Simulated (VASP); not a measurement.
A convergence study with VASP on Zr (space group no. 194 when undisturbed): a few settings are varied, all else stays as given below, so the limit is that of these other settings. One atom is moved off its site, so that forces are finite.

```xyz
2
Lattice="1.6231 -2.8112 0.0000 1.6231 2.8112 0.0000 0.0000 0.0000 5.1757" Properties=species:S:1:pos:R:3 pbc="T T T"
Zr     1.6231     0.9371     1.3439
Zr     1.6231    -0.9371     3.8818
```

The numbers are results of PBE GGA, VASP's PBE PAW potentials (set 64) (plane waves; VASP), not measurements. The last row used: 300 eV cut-off, 12×12×7 Γ-centred mesh, Gaussian smearing of 0.10 eV, potentials Zr_sv.

| setting | E (eV/atom) | pressure (GPa) | largest force (eV/Å) | irreducible k-points |
|---|---|---|---|---|
| EDIFF = 1E-01 | ___ | ___ | ___ | 112 |
| EDIFF = 1E-02 | ___ | ___ | ___ | 112 |
| EDIFF = 1E-03 | -8.5068 | -1.25 | 0.179 | 112 |
| EDIFF = 1E-04 | -8.5068 | -1.41 | 0.181 | 112 |
| EDIFF = 1E-05 | -8.5068 | -1.37 | 0.181 | 112 |
| EDIFF = 1E-06 | -8.5068 | -1.38 | 0.181 | 112 |
| EDIFF = 1E-07 | -8.5068 | -1.38 | 0.181 | 112 |
| EDIFF = 1E-08 | -8.5068 | -1.38 | 0.181 | 112 |
| EDIFF = 1E-10 | -8.5068 | -1.38 | 0.181 | 112 |

Problem. Some entries are withheld; supply them.

Solution. 
- EDIFF = 1E-01, E (eV/atom): -8.5058
- EDIFF = 1E-01, pressure (GPa): -3.30
- EDIFF = 1E-01, largest force (eV/Å): 0.166
- EDIFF = 1E-02, E (eV/atom): -8.5067
- EDIFF = 1E-02, pressure (GPa): -2.63
- EDIFF = 1E-02, largest force (eV/Å): 0.175

Left out are rungs that failed or repeat a setting and relaxations that didn't move; long series are thinned to 24 rows.

The structure is a typed Zr crystal (space group no. 194). The cell was not relaxed at this level, it is distorted from the ideal structure.
